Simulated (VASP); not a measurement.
Level of theory: PBE GGA, VASP's PBE PAW potentials (set 64) (plane waves; VASP).

A VASP calculation is set up with these files.

INCAR:
```
SYSTEM = TlCl
PREC = Accurate; ENCUT = 500; LREAL = .FALSE.
LASPH = .TRUE.
EDIFF = 1E-6; NELM = 100; ALGO = Normal
LMAXMIX = 4
ISMEAR = 1; SIGMA = 0.1
GGA = PE
IBRION = 2; NSW = 40; ISIF = 3
EDIFFG = -0.02; PSTRESS = 450
LWAVE = .FALSE.; LCHARG = .FALSE.
```

**KPOINTS**
```
Automatic
0
G
  11 11 11
0 0 0
```

### POSCAR
```
TlCl
1.0
  3.2649246074   0.0000000000   0.0000000000
  0.0000000000   3.2649246074   0.0000000000
  0.0000000000   0.0000000000   3.2649246074
Tl Cl
1 1
direct
  0.0000000000   0.0000000000   0.0000000000
  0.5000000000   0.5000000000   0.5000000000
```

POTCAR, in this order: Tl_d Cl (PBE.64 set). Program: vasp_std.

The run wrote:

File OUTCAR:
```
 ion  position               nearest neighbor table
   1  0.000  0.000  0.000-   2 2.83   2 2.83   2 2.83   2 2.83   2 2.83   2 2.83   2 2.83   2 2.83
  LATTYP: Found a simple cubic cell.
 ALAT       =     3.2649246074
 Subroutine PRICEL returns:
 Original cell was already a primitive cell.
 Subroutine GETGRP returns: Found 48 space group operations
The static configuration has the point symmetry O_h .
The dynamic configuration has the point symmetry O_h .
 Subroutine INISYM returns: Found 48 space group operations
 Subroutine IBZKPT returns following result:
 Found     56 irreducible k-points:

 Following reciprocal coordinates:
            Coordinates               Weight
  0.000000  0.000000  0.000000      1.000000
  0.090909  0.000000  0.000000      6.000000
  0.181818  0.000000  0.000000      6.000000
  0.272727  0.000000  0.000000      6.000000
  0.363636  0.000000  0.000000      6.000000
  0.454545  0.000000  0.000000      6.000000
  0.090909  0.090909  0.000000     12.000000
  0.181818  0.090909  0.000000     24.000000
  0.272727  0.090909  0.000000     24.000000
  0.363636  0.090909  0.000000     24.000000
  0.454545  0.090909  0.000000     24.000000
  0.181818  0.181818  0.000000     12.000000
  0.272727  0.181818  0.000000     24.000000
  0.363636  0.181818  0.000000     24.000000
  0.454545  0.181818  0.000000     24.000000
  0.272727  0.272727  0.000000     12.000000
  0.363636  0.272727  0.000000     24.000000
  0.454545  0.272727  0.000000     24.000000
  0.363636  0.363636  0.000000     12.000000
  0.454545  0.363636  0.000000     24.000000
  0.454545  0.454545  0.000000     12.000000
  0.090909  0.090909  0.090909      8.000000
  0.181818  0.090909  0.090909     24.000000
  0.272727  0.090909  0.090909     24.000000
  0.363636  0.090909  0.090909     24.000000
  0.454545  0.090909  0.090909     24.000000
  0.181818  0.181818  0.090909     24.000000
  0.272727  0.181818  0.090909     48.000000
  0.363636  0.181818  0.090909     48.000000
  0.454545  0.181818  0.090909     48.000000
  0.272727  0.272727  0.090909     24.000000
  0.363636  0.272727  0.090909     48.000000
  0.454545  0.272727  0.090909     48.000000
  0.363636  0.363636  0.090909     24.000000
  0.454545  0.363636  0.090909     48.000000
  0.454545  0.454545  0.090909     24.000000
  0.181818  0.181818  0.181818      8.000000
  0.272727  0.181818  0.181818     24.000000
  0.363636  0.181818  0.181818     24.000000
  0.454545  0.181818  0.181818     24.000000
   k-points           NKPTS =     56   k-points in BZ     NKDIM =     56   number of bands    NBANDS=     14
   number of dos      NEDOS =    301   number of ions     NIONS =      2
   total plane-waves  NPLWV =  13824
   dimension x,y,z NGX =    24 NGY =   24 NGZ =   24
   dimension x,y,z NGXF=    48 NGYF=   48 NGZF=   48
   ions per type =               1   1
   PREC   = accura    normal or accurate (medium, high low for compatibility)
   ISTART =      0    job   : 0-new  1-cont  2-samecut
   ICHARG =      2    charge: 1-file 2-atom 10-const
   ISPIN  =      1    spin polarized calculation?
   LNONCOLLINEAR =      F non collinear calculations
   LSORBIT =      F    spin-orbit coupling
   INIWAV =      1    electr: 0-lowe 1-rand  2-diag
   ENCUT  =  500.0 eV  36.75 Ry    6.06 a.u.   5.95  5.95  5.95*2*pi/ulx,y,z
   NELM   =    100;   NELMIN=  2; NELMDL= -5     # of ELM steps
   EDIFF  = 0.1E-05   stopping-criterion for ELM
   LREAL  =      F    real-space projection
   NLSPLINE    = F    spline interpolate recip. space projectors
   LMAXMIX     =    4 max onsite mixed and CHGCAR
   VOSKOWN=      0    Vosko Wilk Nusair interpolation
...
```

OSZICAR:
```
       N       E                     dE             d eps       ncg     rms          rms(c)
DAV:   1     0.102255809645E+03    0.10226E+03   -0.10798E+04  1640   0.131E+03
DAV:   2    -0.134196394471E+01   -0.10360E+03   -0.10137E+03  1952   0.276E+02
DAV:   3    -0.415464828695E+01   -0.28127E+01   -0.28105E+01  1826   0.431E+01
DAV:   4    -0.417113667145E+01   -0.16488E-01   -0.16488E-01  1898   0.381E+00
DAV:   5    -0.417132219994E+01   -0.18553E-03   -0.18553E-03  1820   0.381E-01    0.117E+01
DAV:   6    -0.398465701615E+01    0.18667E+00   -0.37004E-01  1688   0.531E+00    0.721E+00
DAV:   7    -0.397440947023E+01    0.10248E-01   -0.13405E-01  1814   0.273E+00    0.198E+00
DAV:   8    -0.397217221612E+01    0.22373E-02   -0.21407E-02  1694   0.136E+00    0.171E-01
DAV:   9    -0.397213878311E+01    0.33433E-04   -0.11505E-03  1784   0.342E-01    0.687E-02
DAV:  10    -0.397215731691E+01   -0.18534E-04   -0.20433E-04  1792   0.130E-01    0.217E-02
DAV:  11    -0.397215360542E+01    0.37115E-05   -0.29933E-05  1718   0.528E-02    0.988E-03
DAV:  12    -0.397215413129E+01   -0.52586E-06   -0.35673E-06  1700   0.192E-02
   1 F= 0.58029502E+01 E0= 0.58029199E+01  d E =0.580295E+01
       N       E                     dE             d eps       ncg     rms          rms(c)
DAV:   1    -0.400604867987E+01   -0.33895E-01   -0.35615E-02  1574   0.192E+00    0.257E-01
DAV:   2    -0.400448500863E+01    0.15637E-02   -0.28785E-03  1604   0.551E-01    0.106E-01
DAV:   3    -0.400422628418E+01    0.25872E-03   -0.92334E-04  1598   0.313E-01    0.749E-02
DAV:   4    -0.400421843888E+01    0.78453E-05   -0.26898E-05  1754   0.465E-02    0.148E-02
DAV:   5    -0.400421671055E+01    0.17283E-05   -0.35812E-06  1604   0.217E-02    0.347E-03
DAV:   6    -0.400421655864E+01    0.15190E-06   -0.16963E-07   850   0.404E-03
   2 F= 0.58030334E+01 E0= 0.58029920E+01  d E =0.831191E-04
       N       E                     dE             d eps       ncg     rms          rms(c)
DAV:   1    -0.398311532239E+01    0.21101E-01   -0.16794E-02  1574   0.132E+00    0.177E-01
DAV:   2    -0.398237005585E+01    0.74527E-03   -0.13660E-03  1580   0.383E-01    0.729E-02
DAV:   3    -0.398224988989E+01    0.12017E-03   -0.43349E-04  1592   0.215E-01    0.513E-02
DAV:   4    -0.398225290116E+01   -0.30113E-05   -0.12918E-05  1748   0.322E-02    0.946E-03
DAV:   5    -0.398225348850E+01   -0.58734E-06   -0.15693E-06   860   0.147E-02
   3 F= 0.58029277E+01 E0= 0.58028938E+01  d E =-.224915E-04
```

File OUTCAR:
```
------------------------ aborting loop because EDIFF is reached ----------------------------------------
  FORCE on cell =-STRESS in cart. coord.  units (eV):
  Direction    XX          YY          ZZ          XY          YZ          ZX
  --------------------------------------------------------------------------------------
  Total        9.7868619      9.7868619      9.7868619      0.0000000     -0.0000000     -0.0000000
  in kB      450.0772909    450.0772909    450.0772909      0.0000000     -0.0000000     -0.0000000
  external PRESSURE =       0.0772909 kB  Pullay stress =     450.0000000 kB
  volume of cell :       34.84
      direct lattice vectors                 reciprocal lattice vectors
     3.266046127 -0.000000000  0.000000000     0.306180611 -0.000000000  0.000000000
     0.000000000  3.266046127  0.000000000     0.000000000  0.306180611 -0.000000000
    -0.000000000  0.000000000  3.266046127    -0.000000000  0.000000000  0.306180611
  FREE ENERGIE OF THE ION-ELECTRON SYSTEM (eV)
  ---------------------------------------------------
  free  energy   TOTEN  =        -3.9822534885 eV

  energy  without entropy=       -3.9823552121  energy(sigma->0) =       -3.98228740
  enthalpy is  TOTEN    =         5.8029277400 eV   P V=        9.7851812285

 reached required accuracy - stopping structural energy minimisation
```
(Selected blocks of OUTCAR.)

**CONTCAR**
```
TlCl
   1.00000000000000
     3.2660461268164127   -0.0000000000000000    0.0000000000000000
     0.0000000000000000    3.2660461268164127    0.0000000000000000
    -0.0000000000000000    0.0000000000000000    3.2660461268164127
  Tl              Cl
     1     1
Direct
     0.0000000000000000    0.0000000000000000    0.0000000000000000
     0.5000000000000000    0.5000000000000000    0.5000000000000000
```

The compound is TlCl in the CsCl type structure. This run relaxes it under an external pressure of 45 GPa. Symmetry was kept, so distortions that lower it aren't found.
